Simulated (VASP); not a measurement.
A convergence study with VASP on SnSe$_{2}$ (atoms displaced from the space group 164 structure): one setting is varied, all else stays as given below, so the limit is that of these other settings. The cell's lengths are 1 % over those of the tabulated start and one atom is moved, so it is off equilibrium.

```
SnSe2
1.0
    1.92405    -3.33255     0.00000
    1.92405     3.33255     0.00000
    0.00000     0.00000     6.20140
Sn Se
1 2
Cartesian
  0.00000   0.00000   0.00000
  1.92405   1.11085   1.55035
  1.98465  -1.11085   4.65105
```

The numbers are results of PBE GGA, VASP's PBE PAW potentials (set 64) (plane waves; VASP), not measurements. The tightest run used: 1000 eV cut-off, 8×8×4 Γ-centred mesh, Gaussian smearing of 0.050 eV, potentials Sn_d Se.

The reference is ENCUT = 1000, which took about 10 core-minutes. Times come from single runs on busy shared machines, so they are rough: good to a factor of about 2.

**Question.** Of the settings ENCUT = 150; ENCUT = 200; ENCUT = 250; ENCUT = 300; ENCUT = 350; ENCUT = 400; ENCUT = 450; ENCUT = 500; ENCUT = 550; ENCUT = 600; ENCUT = 650; ENCUT = 700; ENCUT = 750; ENCUT = 800; ENCUT = 850; ENCUT = 1000, which is the lowest that keeps the difference from the reference in E (eV/atom) within 0.002 from there on, and what does it cost?

**Answer.** ENCUT = 250; its cost over the reference is about 1/10.
```tsv
setting	difference in E (eV/atom)	cost over the reference
ENCUT = 150	1.2487	about 1/20
ENCUT = 200	0.0425	about 1/10
ENCUT = 250	0.0016	about 1/10
ENCUT = 300	0.0008	about 1/5
ENCUT = 350	0.0007	about 1/5
ENCUT = 400	0.0001	about 1/4
ENCUT = 450	0.0001	about 1/3
ENCUT = 500	0.0000	about 1/3
ENCUT = 550	0.0001	about 1/3
ENCUT = 600	0.0000	within a factor of 2
ENCUT = 650	0.0000	within a factor of 2
ENCUT = 700	0.0000	within a factor of 2
ENCUT = 750	0.0000	within a factor of 2
ENCUT = 800	0.0000	within a factor of 2
ENCUT = 850	0.0000	within a factor of 2
ENCUT = 1000	0.0000	reference
```

Left out are rungs that failed or repeat a setting and relaxations that didn't move; long series are thinned to 24 rows.

The compound is SnSe2 in the 1T layered structure. The cell was not relaxed at this level, it is distorted from the ideal structure.
